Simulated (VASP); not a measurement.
VASP runs on Mg3Cd (space group P6_3/mmc) share one base input (LDA (Ceperley-Alder, Perdew-Zunger), plane waves, VASP's LDA PAW potentials (set 64)) and change the settings named in each case.

**INCAR**
```
! general
SYSTEM   =  Mg3Cd
PREC     =  Accurate
ENCUT    =  300   ! plane-wave cut-off (eV)
LREAL    =  F   ! projection in real space or not
LASPH    =  T

! electronic loop
EDIFF    =  1E-6
NELM     =  100
ALGO     =  Normal
LMAXMIX  =  4

! smearing
ISMEAR   =  -1
SIGMA    =  0.136

! ions
ISIF     =  2   ! forces and stress, cell fixed

! output
LWAVE    =  F
LCHARG   =  F
```

### KPOINTS
```
Automatic mesh
0
gamma
4 4 5
0 0 0
```

### POSCAR
```
Mg3Cd
1.0
  6.3002600000   0.0000000000   0.0000000000
 -3.1501300000   5.4561850000   0.0000000000
  0.0000000000   0.0000000000   4.9469300000
Mg Cd
6 2
Cartesian
 -0.0000000000   1.8281493461   3.7101975000
  3.1501300000   3.6280356539   1.2367325000
  4.7170361633   0.9140746731   1.2367325000
 -1.5669061633   4.5421103269   3.7101975000
  1.5669061633   4.5421103269   3.7101975000
  1.5832238367   0.9140746731   1.2367325000
  3.1501331501   1.8187265146   3.7101975000
 -0.0000031501   3.6374584854   1.2367325000
```

POTCAR, in this order: Mg Cd (LDA.64 set). Program: vasp_std.

| change | E(σ→0) (eV/atom) | pressure (GPa) | −TS (eV) |
|---|---|---|---|
| base run | -1.8758 | -2.41 | -0.1377 |
| GGA = PS, POTCAR Mg Cd (PBE.64 set) | (withheld) | (withheld) | (withheld) |
| GGA_COMPAT = .FALSE., LNONCOLLINEAR = .TRUE., LSORBIT = .TRUE., MAGMOM = 0.0 0.0 0.0 0.0 0.0 0.0 0.0 0.0 0.0 0.0 0.0 0.0 0.0 0.0 0.0 0.0 0.0 0.0 0.0 0.0 0.0 0.0 0.0 0.0, program vasp_ncl | (withheld) | (withheld) | (withheld) |
| KPOINTS 3×3×3 Γ-centred mesh | -1.8163 | -2.21 | -0.2552 |

Q: Fill in the missing entries.

A: 
- GGA = PS, POTCAR Mg Cd (PBE.64 set), E(σ→0) (eV/atom): -1.6903
- GGA = PS, POTCAR Mg Cd (PBE.64 set), pressure (GPa): -0.15
- GGA = PS, POTCAR Mg Cd (PBE.64 set), −TS (eV): -0.1375
- GGA_COMPAT = .FALSE., LNONCOLLINEAR = .TRUE., LSORBIT = .TRUE., MAGMOM = 0.0 0.0 0.0 0.0 0.0 0.0 0.0 0.0 0.0 0.0 0.0 0.0 0.0 0.0 0.0 0.0 0.0 0.0 0.0 0.0 0.0 0.0 0.0 0.0, program vasp_ncl, E(σ→0) (eV/atom): -1.8843
- GGA_COMPAT = .FALSE., LNONCOLLINEAR = .TRUE., LSORBIT = .TRUE., MAGMOM = 0.0 0.0 0.0 0.0 0.0 0.0 0.0 0.0 0.0 0.0 0.0 0.0 0.0 0.0 0.0 0.0 0.0 0.0 0.0 0.0 0.0 0.0 0.0 0.0, program vasp_ncl, pressure (GPa): -2.45
- GGA_COMPAT = .FALSE., LNONCOLLINEAR = .TRUE., LSORBIT = .TRUE., MAGMOM = 0.0 0.0 0.0 0.0 0.0 0.0 0.0 0.0 0.0 0.0 0.0 0.0 0.0 0.0 0.0 0.0 0.0 0.0 0.0 0.0 0.0 0.0 0.0 0.0, program vasp_ncl, −TS (eV): -0.1377

Energies of different potentials or functionals have different zeros.

The structure comes from a computed database's Mg3Cd entry (P6_3/mmc); how it stands against other phases isn't given here. The cell was not relaxed at this level. VASP warned that the highest band is occupied, so more bands are needed.
